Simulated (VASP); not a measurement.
# ScICl2 (P-6m2) in VASP: relaxation of cell and atoms with PBE

Aim: the relaxation of cell and atoms of ScICl2 with PBE.

All numbers are computed with VASP 6.6.1; they aren't measurements. Logs are shortened: lines on timing, memory, paths and dates and some standing lists are left out, and cuts for length are marked.

## (1) The cell of the first run

Symmetry: P-6m2, No. 187, hexagonal system. Conventional cell: a = 3.704 Å, b = 3.704 Å, c = 9.702 Å, α = 90.00°, β = 90.00°, γ = 120.00°. Around Sc (site symmetry -6m2) lie 2 Cl at 3.11 Å. I (site symmetry -6m2) is surrounded by 6 Cl at 2.75 Å. Around Cl (site symmetry 3m) lie 3 I at 2.75 Å and 1 Sc at 3.11 Å.

The cell was built by a generator and needn't be a form met in nature.

## (2) Relaxation of cell and atoms, PBE (species swapped into the NbInS2 type (P-6m2, No. 187))

INCAR

```
SYSTEM = ScICl2
ALGO     = Normal         ! electronic algorithm
EDIFF    = 1E-7           ! SCF threshold, eV
EDIFFG   = -0.04          ! ionic threshold
ENCUT    = 600            ! plane-wave cutoff, eV
GGA      = PE             ! functional
IBRION   = 2              ! ionic algorithm
ISIF     = 3              ! what is computed and relaxed
ISMEAR   = 0              ! smearing method
LASPH    = .TRUE.         ! aspherical terms in the spheres
LCHARG   = .FALSE.        ! write CHGCAR
LREAL    = .FALSE.        ! projectors in reciprocal space
LWAVE    = .FALSE.        ! write WAVECAR
NELM     = 100            ! most SCF steps
NSW      = 90             ! ionic steps
PREC     = Accurate       ! precision mode
SIGMA    = 0.1            ! smearing width, eV
```

KPOINTS

```
k-points
0
G
  6 6 2
  0 0 0
```

POSCAR

```
ScICl2
1.0
    3.7041387500      0.0000000000      0.0000000000
   -1.8520693800      3.2078782600      0.0000000000
    0.0000000000      0.0000000000      9.7023947400
Sc I Cl
1 1 2
Direct
    0.3333333300      0.6666666700      0.0000000000
    0.6666666700      0.3333333300      0.5000000000
    0.3333333300      0.6666666700      0.6789465000
    0.3333333300      0.6666666700      0.3210535000
```

Potentials or basis: VASP PAW PBE potentials, release 64 (Sc_sv, I, Cl).

The run is started by

```console
$ cat potpaw_PBE.64/Sc_sv/POTCAR potpaw_PBE.64/I/POTCAR potpaw_PBE.64/Cl/POTCAR > POTCAR
$ mpirun -np 1 vasp_std > vasp.out
```

OUTCAR:

```text
SYSTEM = ScICl2
   EDIFF = 1E-7
   EDIFFG = -0.04
   ENCUT = 600
   GGA = PE
   IBRION = 2
   ISIF = 3
   ISMEAR = 0
   LASPH = .TRUE.
   LREAL = .FALSE.
   NELM = 100
   NSW = 90
   PREC = Accurate

 ion  position               nearest neighbor table
   1  0.333  0.667  0.000-
   2  0.667  0.333  0.500-   3 2.75   4 2.75   3 2.75   4 2.75   3 2.75   4 2.75
   3  0.333  0.667  0.679-   2 2.75   2 2.75   2 2.75
   4  0.333  0.667  0.321-   2 2.75   2 2.75   2 2.75

  LATTYP: Found a hexagonal cell.
 ALAT       =     3.7041387500
 C/A-ratio  =     2.6193389057

  Lattice vectors:

 A1 = (   3.7041387500,   0.0000000000,   0.0000000000)
 A2 = (  -1.8520693800,   3.2078782600,   0.0000000000)
 A3 = (   0.0000000000,   0.0000000000,   9.7023947400)

Analysis of symmetry for initial positions (statically):
=====================================================================
 Subroutine PRICEL returns:
 Original cell was already a primitive cell.

 Routine SETGRP: Setting up the symmetry group for a
 hexagonal supercell.

 Subroutine GETGRP returns: Found 12 space group operations
 (whereof 12 operations were pure point group operations)
 out of a pool of 24 trial point group operations.

The static configuration has the point symmetry D_3h.

Analysis of symmetry for dynamics (positions and initial velocities):
=====================================================================
 Subroutine PRICEL returns:
 Original cell was already a primitive cell.

 Routine SETGRP: Setting up the symmetry group for a
 hexagonal supercell.

 Subroutine GETGRP returns: Found 12 space group operations
 (whereof 12 operations were pure point group operations)
 out of a pool of 24 trial point group operations.

The dynamic configuration has the point symmetry D_3h.

 Subroutine INISYM returns: Found 12 space group operations
 (whereof 12 operations are pure point group operations),
 and found     1 'primitive' translations

----------------------------------------------------------------------------------------

                                     Primitive cell

  volume of cell :     115.2880

  direct lattice vectors                    reciprocal lattice vectors
     3.704138750  0.000000000  0.000000000     0.269968289  0.155866264  0.000000000
    -1.852069380  3.207878260  0.000000000     0.000000000  0.311732528  0.000000000
     0.000000000  0.000000000  9.702394740     0.000000000  0.000000000  0.103067338

  length of vectors
     3.704138750  3.704138755  9.702394740     0.311732529  0.311732528  0.103067338

  position of ions in fractional coordinates (direct lattice)
     0.333333330  0.666666670  0.000000000
     0.666666670  0.333333330  0.500000000
     0.333333330  0.666666670  0.678946500
     0.333333330  0.666666670  0.321053500

  ion indices of the primitive-cell ions
   primitive index   ion index
                 1           1
                 2           2
                 3           3
                 4           4

----------------------------------------------------------------------------------------

 KPOINTS: k-points

Automatic generation of k-mesh.
 Grid dimensions read from file:
 generate k-points for:    6    6    2

 Generating k-lattice:

  Cartesian coordinates                     Fractional coordinates (reciprocal lattice)
     0.044994715  0.025977711  0.000000000     0.166666667  0.000000000  0.000000000
     0.000000000  0.051955421  0.000000000     0.000000000  0.166666667  0.000000000
     0.000000000  0.000000000  0.051533669     0.000000000  0.000000000  0.500000000

  Length of vectors
     0.051955421  0.051955421  0.051533669

  Shift w.r.t. Gamma in fractional coordinates (k-lattice)
     0.000000000  0.000000000  0.000000000

 Subroutine IBZKPT returns following result:
 ===========================================

 Found     14 irreducible k-points:

 Following reciprocal coordinates:
            Coordinates               Weight
  0.000000  0.000000  0.000000      1.000000
  0.166667  0.000000  0.000000      6.000000
  0.333333 -0.000000  0.000000      6.000000
  0.500000  0.000000  0.000000      3.000000
  0.166667  0.166667  0.000000      6.000000
  0.333333  0.166667  0.000000     12.000000
  0.333333  0.333333  0.000000      2.000000
  0.000000  0.000000  0.500000      1.000000
  0.166667  0.000000  0.500000      6.000000
  0.333333 -0.000000  0.500000      6.000000
  0.500000  0.000000  0.500000      3.000000
  0.166667  0.166667  0.500000      6.000000
  0.333333  0.166667  0.500000     12.000000
  0.333333  0.333333  0.500000      2.000000
   k-points           NKPTS =     14   k-points in BZ     NKDIM =     14   number of bands    NBANDS=     20
   number of dos      NEDOS =    301   number of ions     NIONS =      4
   total plane-waves  NPLWV =  72000
   dimension x,y,z NGX =    30 NGY =   30 NGZ =   80
   dimension x,y,z NGXF=    60 NGYF=   60 NGZF=  160
   ions per type =               1   1   2
   NGX,Y,Z   is equivalent  to a cutoff of  13.46, 13.46, 13.71 a.u.
   NGXF,Y,Z  is equivalent  to a cutoff of  26.93, 26.93, 27.42 a.u.
 SYSTEM =  ScICl2
   PREC   = accura    normal or accurate (medium, high low for compatibility)
   ISTART =      0    job   : 0-new  1-cont  2-samecut
   ICHARG =      2    charge: 1-file 2-atom 10-const
   ISPIN  =      1    spin polarized calculation?
   LNONCOLLINEAR =      F non collinear calculations
   LSORBIT =      F    spin-orbit coupling
   LASPH  =      T    aspherical Exc in radial PAW
   ENCUT  =  600.0 eV  44.10 Ry    6.64 a.u.   7.40  7.40 19.38*2*pi/ulx,y,z
   NELM   =    100;   NELMIN=  2; NELMDL= -5     # of ELM steps
   EDIFF  = 0.1E-06   stopping-criterion for ELM
   LREAL  =      F    real-space projection
   EDIFFG = -.4E-01   stopping-criterion for IOM
   NSW    =     90    number of steps for IOM
   IBRION =      2    ionic relax: 0-MD 1-quasi-New 2-CG
   NFREE  =      1    steps in history (QN), initial steepest desc. (CG)
   ISIF   =      3    stress and relaxation
   ISYM   =      2    0-nonsym 1-usesym 2-fastsym
   POTIM  = 0.5000    time-step for ionic-motion
   TEBEG  =    0.0;   TEEND  =   0.0 temperature during run
   PSTRESS=    0.0 pullay stress
   NELECT =      32.0000    total number of electrons
   NUPDOWN=      -1.0000    fix difference up-down
   EMIN   =  10.00;   EMAX   =-10.00  energy-range for DOS
   EFERMI =   0.00;   METHOD = LEGACY
   ISMEAR =     0;   SIGMA  =   0.10  broadening in eV -4-tet -1-fermi 0-gaus
   EFERMI_NEDOS =   21; number of points for ismear=-14 and -15
   IALGO  =     38    algorithm
   IMIX   =      4    mixing-type and parameters
     AMIX     =   0.40;   BMIX     =  1.00
     AMIX_MAG =   1.60;   BMIX_MAG =  1.00
  volume/ion in A,a.u.               =      28.82       194.50
  Fermi-wavevector in a.u.,A,eV,Ry     =   1.067899  2.018036 15.516193  1.140408
  Thomas-Fermi vector in A             =   2.203530
   LORBIT       =      0    0 simple, 1 ext, 2 COOP (PROOUT), +10 PAW based schemes
   GGA     = PE    functional components
   LHFCALC =     F    Hartree Fock is set to
   AEXX    =    0.0000 exact exchange contribution
   IVDW    =     0    specifies the selected vdW correction
   LEPSILON=     F    determine dielectric tensor
   LRPA    =     F    only Hartree local field effects (RPA)
 conjugate gradient relaxation of ions
 non-spin polarized calculation
 Gauss-broadening in eV      SIGMA  =   0.10
  energy-cutoff  :      600.00
  volume of cell :      115.29
 maximum number of plane-waves:      3909
 NGX is ok and might be reduce to    30
   NGX = 15   NGY = 15   NGZ = 39

--------------------------------------- Ionic step        1  -------------------------------------------

 number of electron      32.0000003 magnetization

 Free energy of the ion-electron system (eV)
  ---------------------------------------------------
  ext. energy  EPLUGINS =         0.00000000
  ---------------------------------------------------
  free energy    TOTEN  =        -9.04169300 eV

  energy without entropy =       -8.98172056  energy(sigma->0) =       -9.01170678

------------------------ aborting loop because EDIFF is reached ----------------------------------------

  FORCE on cell =-STRESS in cart. coord.  units (eV):
  Direction    XX          YY          ZZ          XY          YZ          ZX
  --------------------------------------------------------------------------------------
  -------------------------------------------------------------------------------------
  Total        5.2860111      5.2860111      2.9422403     -0.0000000     -0.0000000      0.0000000
  in kB       73.4606193     73.4606194     40.8888275     -0.0000001     -0.0000000      0.0000000
  external PRESSURE =      62.6033554 kB  Pullay stress =       0.0000000 kB
[... 95 lines left out ...]
  FREE ENERGIE OF THE ION-ELECTRON SYSTEM (eV)
  ---------------------------------------------------
  free  energy   TOTEN  =       -10.7543709033 eV

  energy  without entropy=      -10.6793389415  energy(sigma->0) =      -10.71685492

[... ionic steps 4 to 27 ...]

--------------------------------------- Ionic step       28  -------------------------------------------

 number of electron      32.0000009 magnetization

------------------------ aborting loop because EDIFF is reached ----------------------------------------

  FORCE on cell =-STRESS in cart. coord.  units (eV):
  Direction    XX          YY          ZZ          XY          YZ          ZX
  --------------------------------------------------------------------------------------
  -------------------------------------------------------------------------------------
  Total       -0.1577066     -0.1577066     -1.6629141      0.0000000     -0.0000000      0.0000000
  in kB       -1.6256086     -1.6256086    -17.1409880      0.0000000     -0.0000000      0.0000000
  external PRESSURE =      -6.7974017 kB  Pullay stress =       0.0000000 kB
[... 23 lines left out ...]
  energy  without entropy=      -14.2391446351  energy(sigma->0) =      -14.25455508

--------------------------------------- Ionic step       29  -------------------------------------------

 number of electron      31.9999991 magnetization

 E-fermi :   0.3572     XC(G=0):  -7.4806

 val. band max:        0.3481742142   @ k =   0.5000   0.0000   0.5000
 cond. band min:       0.3839598873   @ k =   0.5000   0.0000   0.5000
 fundamental gap:      0.0357856731
 Fermi energy:         0.3571502806

 k-point     1 :       0.0000    0.0000    0.0000
  band No.  band energies     occupation
      1     -49.2091      2.00000
      2     -27.9394      2.00000
      3     -27.9394      2.00000
      4     -27.7764      2.00000
      5     -14.3647      2.00000
      6     -13.8938      2.00000
[... 12 lines left out ...]
     19       1.9359      0.00000
[... 333 lines left out ...]
  energy  without entropy=      -14.1049456009  energy(sigma->0) =      -14.12037263

--------------------------------------- Ionic step       30  -------------------------------------------

 number of electron      32.0000012 magnetization

 Free energy of the ion-electron system (eV)
  ---------------------------------------------------
  ext. energy  EPLUGINS =         0.00000000
  ---------------------------------------------------
  free energy    TOTEN  =       -14.27941756 eV

  energy without entropy =      -14.24856251  energy(sigma->0) =      -14.26399004

 E-fermi :  -0.0386     XC(G=0):  -7.3220

 val. band max:       -0.0507239634   @ k =   0.1667   0.1667   0.0000
 cond. band min:      -0.0125818480   @ k =   0.5000   0.0000   0.5000
 fundamental gap:      0.0381421154
 Fermi energy:        -0.0385920595

 k-point     1 :       0.0000    0.0000    0.0000
  band No.  band energies     occupation
      1     -49.8203      2.00000
      2     -28.5522      2.00000
      3     -28.5522      2.00000
      4     -28.2331      2.00000
      5     -14.3765      2.00000
      6     -14.0510      2.00000
[... 12 lines left out ...]
     19       1.4235      0.00000
[... 329 lines left out ...]
  FREE ENERGIE OF THE ION-ELECTRON SYSTEM (eV)
  ---------------------------------------------------
  free  energy   TOTEN  =       -14.2794175625 eV

  energy  without entropy=      -14.2485625146  energy(sigma->0) =      -14.26399004

 reached required accuracy - stopping structural energy minimisation
```

It took 37 min on 1 thread of AMD EPYC 7R43 (Zen 3), shared host; peak memory 0.25 GiB.

What came out:

```
Free energy                            : -14.2794 eV
Relaxed volume                         : 38.40 Å³/atom
Relaxed cell                           : a = 3.682 Å, b = 3.682 Å, c = 13.081 Å, α = 90.00°, β = 90.00°, γ = 120.00°
Space group after relaxing (to 0.05 Å) : P-6m2 (No. 187)
Energy gained by relaxing              : 1309.4 meV/atom
Ionic steps                            : 30
Pressure after relaxing                : -0.1 GPa
Largest force after relaxing           : 0.005 eV/Å
Band gap on the k mesh                 : none (metal or under the smearing width)
```

Forces in eV/Å, atoms in the order of the input:
```
Sc   0.000  0.000  0.000
I    0.000  0.000  0.000
Cl   0.000  0.000  0.005
Cl   0.000  0.000 -0.005
```

The path:
```csv
step,energy change (eV),largest force (eV/Å),pressure (GPa),volume (Å³)
1,0.0000,3.7824,6.26,115.29
2,-1.3890,2.5503,-1.87,135.09
3,-1.7127,2.3117,-3.85,146.85
4,-2.0562,2.3926,-5.14,172.32
5,-3.4927,2.5261,-3.96,170.37
6,6.1472,25.8273,29.43,159.65
7,-3.3781,2.5511,-3.80,169.70
8,-4.0962,1.4528,3.07,165.46
9,-4.1817,1.3535,-1.18,167.47
10,-4.2623,0.6005,0.06,166.77
11,-4.2656,0.3464,0.46,166.57
12,-4.2959,0.1152,0.62,168.22
13,-4.3286,0.7079,1.31,173.19
14,-4.3391,0.6890,1.23,173.86
15,-4.3683,0.6370,1.02,175.85
16,-4.4171,0.5497,0.65,179.85
17,-4.4829,0.4321,0.12,187.87
18,-4.5306,0.3906,-0.32,204.00
19,-4.4536,1.0810,0.21,236.65
20,-4.5363,0.4507,-1.35,239.08
21,-4.5414,0.1798,-1.07,238.60
22,-4.5930,0.1934,-1.13,232.20
23,-4.7593,0.2318,-1.31,213.52
24,-5.0981,0.3009,-1.36,178.40
25,-4.3322,0.2578,6.23,117.33
26,-5.1829,0.3227,-1.16,167.27
27,-5.2186,0.3648,-0.22,148.66
28,-5.2283,0.3476,-0.68,155.43
29,-5.0941,1.6786,2.76,146.94
30,-5.2377,0.0047,-0.09,153.61
```

Final structure:
```yaml
crystal:
  lattice:
    - [3.68232, 0.00000, 0.00000]
    - [-1.84116, 3.18898, 0.00000]
    - [0.00000, 0.00000, 13.08148]
  atoms:
    - { symbol: Sc, position: [0.33333, 0.66667, 0.00000] }
    - { symbol: I, position: [0.66667, 0.33333, 0.50000] }
    - { symbol: Cl, position: [0.33333, 0.66667, 0.82648] }
    - { symbol: Cl, position: [0.33333, 0.66667, 0.17352] }
```

Levels at points of the mesh, in eV from the Fermi level:
```
           k point  band 13  band 14  band 15  band 16  band 17  band 18  band 19  band 20
(0.00, 0.00, 0.00)    -1.43    -1.06    -1.06     1.11     1.11     1.46     1.46     3.11
(0.50, 0.00, 0.00)    -1.83    -1.47    -0.48    -0.02     0.03     2.21     2.50     2.71
(0.00, 0.00, 0.50)    -1.43    -1.06    -1.06     1.11     1.11     1.46     1.46     3.11
(0.50, 0.00, 0.50)    -1.83    -1.47    -0.48    -0.02     0.03     2.20     2.51     2.71
```

Caveat: the volume moved by over 15 % at a fixed basis, so the end points are rough; this functional lacks dispersion, which binds the layers, so the pressure and a relaxed spacing across them are unreliable, and here the layers came unbound. The run has no spin-orbit coupling, so splittings on I are missing.
